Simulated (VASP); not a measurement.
# ScAu2 (Fm-3m) in VASP: single point with PBE

Aim: the single point of ScAu2 with PBE.

Everything below comes from runs of VASP 6.6.1. Logs are shortened: lines on timing, memory, paths and dates and some standing lists are left out, and cuts for length are marked.

## (1) The cell of the first run

The structure is cubic, space group Fm-3m (No. 225). Conventional cell: a = 5.756 Å, b = 5.756 Å, c = 5.756 Å, α = 90.00°, β = 90.00°, γ = 90.00°. Sc (site symmetry m-3m) has 8 Au at 2.49 Å within 3.3 Å. Within 3.3 Å of Au (site symmetry -43m) lie 4 Sc at 2.49 Å and 6 Au at 2.88 Å.

## (2) Single point, PBE

INCAR reads:

```
SYSTEM = ScAu2
PREC = Accurate
ENCUT = 500
EDIFF = 1E-6
ISMEAR = -1
SIGMA = 0.1
LREAL = .FALSE.
LASPH = .TRUE.
NELM = 120
ALGO = Normal
ISIF = 2
LWAVE = .FALSE.
LCHARG = .FALSE.
GGA = PE
NBANDS = 24
GGA_COMPAT = .FALSE.
```

KPOINTS reads:

```
regular mesh
0
G
  10 10 10
  0 0 0
```

POSCAR reads:

```
ScAu2
1.0
    0.0000000000      2.8781990000      2.8781990000
    2.8781990000      0.0000000000      2.8781990000
    2.8781990000      2.8781990000      0.0000000000
Sc Au
1 2
Direct
    0.0000000000      0.0000000000      0.0000000000
    0.2500000000      0.2500000000      0.2500000000
    0.7500000000      0.7500000000      0.7500000000
```

Potentials or basis: VASP PAW PBE potentials, release 64 (Sc_sv, Au).

Launch:

```
> cat potpaw_PBE.64/Sc_sv/POTCAR potpaw_PBE.64/Au/POTCAR > POTCAR
> mpirun -np 1 vasp_std > vasp.out
```

OUTCAR:

```text
SYSTEM = ScAu2
   PREC = Accurate
   ENCUT = 500
   EDIFF = 1E-6
   ISMEAR = -1
   LREAL = .FALSE.
   LASPH = .TRUE.
   NELM = 120
   ISIF = 2
   GGA = PE

 ion  position               nearest neighbor table
   1  0.000  0.000  0.000-   3 2.49   3 2.49   3 2.49   2 2.49   2 2.49   2 2.49   3 2.49   2 2.49

   2  0.250  0.250  0.250-   1 2.49   1 2.49   1 2.49   1 2.49   3 2.88   3 2.88   3 2.88   3 2.88
                             3 2.88   3 2.88
   3  0.750  0.750  0.750-   1 2.49   1 2.49   1 2.49   1 2.49   2 2.88   2 2.88   2 2.88   2 2.88
                             2 2.88   2 2.88

  LATTYP: Found a face centered cubic cell.
 ALAT       =     5.7563980000

  Lattice vectors:

 A1 = (   0.0000000000,   2.8781990000,   2.8781990000)
 A2 = (   2.8781990000,   0.0000000000,   2.8781990000)
 A3 = (   2.8781990000,   2.8781990000,   0.0000000000)

Analysis of symmetry for initial positions (statically):
=====================================================================
 Subroutine PRICEL returns:
 Original cell was already a primitive cell.

 Routine SETGRP: Setting up the symmetry group for a
 face centered cubic supercell.

 Subroutine GETGRP returns: Found 48 space group operations
 (whereof 48 operations were pure point group operations)
 out of a pool of 48 trial point group operations.

The static configuration has the point symmetry O_h .

Analysis of symmetry for dynamics (positions and initial velocities):
=====================================================================
 Subroutine PRICEL returns:
 Original cell was already a primitive cell.

 Routine SETGRP: Setting up the symmetry group for a
 face centered cubic supercell.

 Subroutine GETGRP returns: Found 48 space group operations
 (whereof 48 operations were pure point group operations)
 out of a pool of 48 trial point group operations.

The dynamic configuration has the point symmetry O_h .

 Subroutine INISYM returns: Found 48 space group operations
 (whereof 48 operations are pure point group operations),
 and found     1 'primitive' translations

----------------------------------------------------------------------------------------

                                     Primitive cell

  volume of cell :      47.6862

  direct lattice vectors                    reciprocal lattice vectors
     0.000000000  2.878199000  2.878199000    -0.173719746  0.173719746  0.173719746
     2.878199000  0.000000000  2.878199000     0.173719746 -0.173719746  0.173719746
     2.878199000  2.878199000  0.000000000     0.173719746  0.173719746 -0.173719746

  length of vectors
     4.070388061  4.070388061  4.070388061     0.300891427  0.300891427  0.300891427

  position of ions in fractional coordinates (direct lattice)
     0.000000000  0.000000000  0.000000000
     0.250000000  0.250000000  0.250000000
     0.750000000  0.750000000  0.750000000

  ion indices of the primitive-cell ions
   primitive index   ion index
                 1           1
                 2           2
                 3           3

----------------------------------------------------------------------------------------

 KPOINTS: regular mesh

Automatic generation of k-mesh.
 Grid dimensions read from file:
 generate k-points for:   10   10   10

 Generating k-lattice:

  Cartesian coordinates                     Fractional coordinates (reciprocal lattice)
    -0.017371975  0.017371975  0.017371975     0.100000000  0.000000000  0.000000000
     0.017371975 -0.017371975  0.017371975     0.000000000  0.100000000  0.000000000
     0.017371975  0.017371975 -0.017371975     0.000000000  0.000000000  0.100000000

  Length of vectors
     0.030089143  0.030089143  0.030089143

  Shift w.r.t. Gamma in fractional coordinates (k-lattice)
     0.000000000  0.000000000  0.000000000

 Subroutine IBZKPT returns following result:
 ===========================================

 Found     47 irreducible k-points:

 Following reciprocal coordinates:
            Coordinates               Weight
  0.000000  0.000000  0.000000      1.000000
  0.100000  0.000000  0.000000      8.000000
  0.200000  0.000000  0.000000      8.000000
  0.300000  0.000000  0.000000      8.000000
  0.400000  0.000000  0.000000      8.000000
  0.500000  0.000000  0.000000      4.000000
[... 16 lines left out ...]
  0.300000  0.300000  0.000000      6.000000
  0.400000  0.300000  0.000000     24.000000
 [... further k-points ...]
   k-points           NKPTS =     47   k-points in BZ     NKDIM =     47   number of bands    NBANDS=     24
   number of dos      NEDOS =    301   number of ions     NIONS =      3
   total plane-waves  NPLWV =  27000
   dimension x,y,z NGX =    30 NGY =   30 NGZ =   30
   dimension x,y,z NGXF=    60 NGYF=   60 NGZF=   60
   ions per type =               1   2
   NGX,Y,Z   is equivalent  to a cutoff of  12.25, 12.25, 12.25 a.u.
   NGXF,Y,Z  is equivalent  to a cutoff of  24.51, 24.51, 24.51 a.u.
 SYSTEM =  ScAu2
   PREC   = accura    normal or accurate (medium, high low for compatibility)
   ISTART =      0    job   : 0-new  1-cont  2-samecut
   ICHARG =      2    charge: 1-file 2-atom 10-const
   ISPIN  =      1    spin polarized calculation?
   LNONCOLLINEAR =      F non collinear calculations
   LSORBIT =      F    spin-orbit coupling
   LASPH  =      T    aspherical Exc in radial PAW
   ENCUT  =  500.0 eV  36.75 Ry    6.06 a.u.   7.42  7.42  7.42*2*pi/ulx,y,z
   NELM   =    120;   NELMIN=  2; NELMDL= -5     # of ELM steps
   EDIFF  = 0.1E-05   stopping-criterion for ELM
   LREAL  =      F    real-space projection
   EDIFFG = 0.1E-04   stopping-criterion for IOM
   NSW    =      0    number of steps for IOM
   IBRION =     -1    ionic relax: 0-MD 1-quasi-New 2-CG
   NFREE  =      0    steps in history (QN), initial steepest desc. (CG)
   ISIF   =      2    stress and relaxation
   ISYM   =      2    0-nonsym 1-usesym 2-fastsym
   POTIM  = 0.5000    time-step for ionic-motion
   TEBEG  =    0.0;   TEEND  =   0.0 temperature during run
   PSTRESS=    0.0 pullay stress
   NELECT =      33.0000    total number of electrons
   NUPDOWN=      -1.0000    fix difference up-down
   EMIN   =  10.00;   EMAX   =-10.00  energy-range for DOS
   EFERMI =   0.00;   METHOD = LEGACY
   ISMEAR =    -1;   SIGMA  =   0.10  broadening in eV -4-tet -1-fermi 0-gaus
   EFERMI_NEDOS =   21; number of points for ismear=-14 and -15
   IALGO  =     38    algorithm
   IMIX   =      4    mixing-type and parameters
     AMIX     =   0.40;   BMIX     =  1.00
     AMIX_MAG =   1.60;   BMIX_MAG =  1.00
  volume/ion in A,a.u.               =      15.90       107.27
  Fermi-wavevector in a.u.,A,eV,Ry     =   1.448045  2.736408 28.529155  2.096834
  Thomas-Fermi vector in A             =   2.565931
   LORBIT       =      0    0 simple, 1 ext, 2 COOP (PROOUT), +10 PAW based schemes
   GGA     = PE    functional components
   LHFCALC =     F    Hartree Fock is set to
   AEXX    =    0.0000 exact exchange contribution
   IVDW    =     0    specifies the selected vdW correction
   LEPSILON=     F    determine dielectric tensor
   LRPA    =     F    only Hartree local field effects (RPA)
 non-spin polarized calculation
  energy-cutoff  :      500.00
  volume of cell :       47.69
 maximum number of plane-waves:      1243
 NGX is ok and might be reduce to    30
   NGX = 15   NGY = 15   NGZ = 15

 number of electron      32.9999994 magnetization

 Free energy of the ion-electron system (eV)
  ---------------------------------------------------
  ext. energy  EPLUGINS =         0.00000000
  ---------------------------------------------------
  free energy    TOTEN  =       -11.38253113 eV

  energy without entropy =      -11.33331242  energy(sigma->0) =      -11.35792178

 E-fermi :   9.9654     XC(G=0): -12.5200

 val. band max:        9.9491681392   @ k =   0.5000   0.4000   0.1000
 cond. band min:       9.9817891626   @ k =   0.4000   0.2000   0.1000
 fundamental gap:      0.0326210233
 Fermi energy:         9.9654270255

 k-point     1 :       0.0000    0.0000    0.0000
  band No.  band energies     occupation
      1     -39.2459      2.00000
      2     -18.1109      2.00000
      3     -18.1109      2.00000
      4     -18.1109      2.00000
      5       0.2830      2.00000
      6       1.8976      2.00000
[... 16 lines left out ...]
     23      19.8437      0.00000
     24      19.8437      0.00000

 k-point     2 :       0.1000    0.0000    0.0000
  band No.  band energies     occupation
      1     -39.2450      2.00000
      2     -18.1142      2.00000
      3     -18.1099      2.00000
      4     -18.1099      2.00000
      5       0.4659      2.00000
      6       1.9792      2.00000
[... 16 lines left out ...]
     23      19.1623      0.00000
     24      19.6316      0.00000

 k-point     3 :       0.2000    0.0000    0.0000
  band No.  band energies     occupation
      1     -39.2428      2.00000
      2     -18.1225      2.00000
      3     -18.1072      2.00000
      4     -18.1072      2.00000
      5       0.9898      2.00000
      6       2.2207      2.00000
[... 16 lines left out ...]
     23      19.0487      0.00000
     24      19.0487      0.00000

 k-point     4 :       0.3000    0.0000    0.0000
  band No.  band energies     occupation
      1     -39.2401      2.00000
      2     -18.1322      2.00000
      3     -18.1038      2.00000
      4     -18.1038      2.00000
      5       1.7754      2.00000
      6       2.6091      2.00000
[... 16 lines left out ...]
     23      18.4005      0.00000
     24      18.4005      0.00000

 k-point     5 :       0.4000    0.0000    0.0000
  band No.  band energies     occupation
      1     -39.2379      2.00000
      2     -18.1397      2.00000
      3     -18.1011      2.00000
      4     -18.1011      2.00000
      5       2.6708      2.00000
      6       3.1110      2.00000
[... 451 lines left out ...]
 k-point    22 :      -0.2000    0.2000    0.0000
  band No.  band energies     occupation
      1     -39.2391      2.00000
      2     -18.1299      2.00000
      3     -18.1077      2.00000
      4     -18.1034      2.00000
      5       1.7697      2.00000
      6       2.6440      2.00000
[... 16 lines left out ...]
     23      18.1845      0.00000
     24      18.2147      0.00000

 k-point    23 :       0.3000    0.3000    0.0000
  band No.  band energies     occupation
      1     -39.2382      2.00000
      2     -18.1485      2.00000
      3     -18.0971      2.00000
      4     -18.0971      2.00000
      5       1.7941      2.00000
      6       2.3268      2.00000
[... 16 lines left out ...]
     23      15.3879      0.00000
     24      17.6677      0.00000

 k-point    24 :       0.4000    0.3000    0.0000
  band No.  band energies     occupation
      1     -39.2364      2.00000
      2     -18.1533      2.00000
      3     -18.0967      2.00000
      4     -18.0945      2.00000
      5       2.1246      2.00000
      6       2.4857      2.00000
[... 16 lines left out ...]
     23      14.9367      0.00000
     24      18.0012      0.00000

 [... further k-points ...]

------------------------ aborting loop because EDIFF is reached ----------------------------------------

  FORCE on cell =-STRESS in cart. coord.  units (eV):
  Direction    XX          YY          ZZ          XY          YZ          ZX
  --------------------------------------------------------------------------------------
  -------------------------------------------------------------------------------------
  Total       18.8360017     18.8360017     18.8360017     -0.0000000      0.0000000      0.0000000
  in kB      632.8588430    632.8588430    632.8588430     -0.0000000      0.0000000      0.0000000
  external PRESSURE =     632.8588430 kB  Pullay stress =       0.0000000 kB

 VOLUME and BASIS-vectors are now :
 -----------------------------------------------------------------------------
  energy-cutoff  :      500.00
  volume of cell :       47.69
      direct lattice vectors                 reciprocal lattice vectors
     0.000000000  2.878199000  2.878199000    -0.173719746  0.173719746  0.173719746
     2.878199000  0.000000000  2.878199000     0.173719746 -0.173719746  0.173719746
     2.878199000  2.878199000  0.000000000     0.173719746  0.173719746 -0.173719746

 POSITION                                       TOTAL-FORCE (eV/Angst)
 -----------------------------------------------------------------------------------
      0.00000      0.00000      0.00000         0.000000      0.000000      0.000000
      1.43910      1.43910      1.43910        -0.000000     -0.000000     -0.000000
      4.31730      4.31730      4.31730        -0.000000      0.000000      0.000000
 -----------------------------------------------------------------------------------
    total drift:                                0.000000     -0.000000      0.000000

  FREE ENERGIE OF THE ION-ELECTRON SYSTEM (eV)
  ---------------------------------------------------
  free  energy   TOTEN  =       -11.3825311301 eV

  energy  without entropy=      -11.3333124232  energy(sigma->0) =      -11.35792178
```

It took 57 s on 1 thread of Intel Xeon 8481C, shared host; peak memory 0.2 GiB.

What came out:

```
Free energy            : -11.3825 eV
Pressure               : 63.3 GPa
Band gap on the k mesh : zero (an odd number of electrons rules out a gap without spin polarisation)
```

Levels at points of the mesh, in eV from the Fermi level:
| k point | band 12 | band 13 | band 14 | band 15 | band 16 | band 17 | band 18 | band 19 | band 20 | band 21 |
| --- | --- | --- | --- | --- | --- | --- | --- | --- | --- | --- |
| (0.00, 0.00, 0.00) | -4.79 | -4.79 | -3.14 | -3.14 | -0.05 | -0.05 | -0.05 | 3.23 | 3.23 | 6.19 |
| (0.50, 0.00, 0.00) | -5.95 | -5.78 | -5.36 | -5.36 | -4.24 | 1.45 | 1.45 | 3.07 | 3.07 | 3.54 |
| (0.50, 0.50, 0.00) | -5.38 | -4.30 | -3.22 | -3.16 | -1.22 | -0.53 | 1.21 | 1.21 | 1.58 | 3.05 |

Caveat: the cell stands under pressure; spin-orbit coupling is left out, which moves the levels of the heavy elements.

The gap in the log of VASP goes by the Fermi energy; the results here count the filled bands.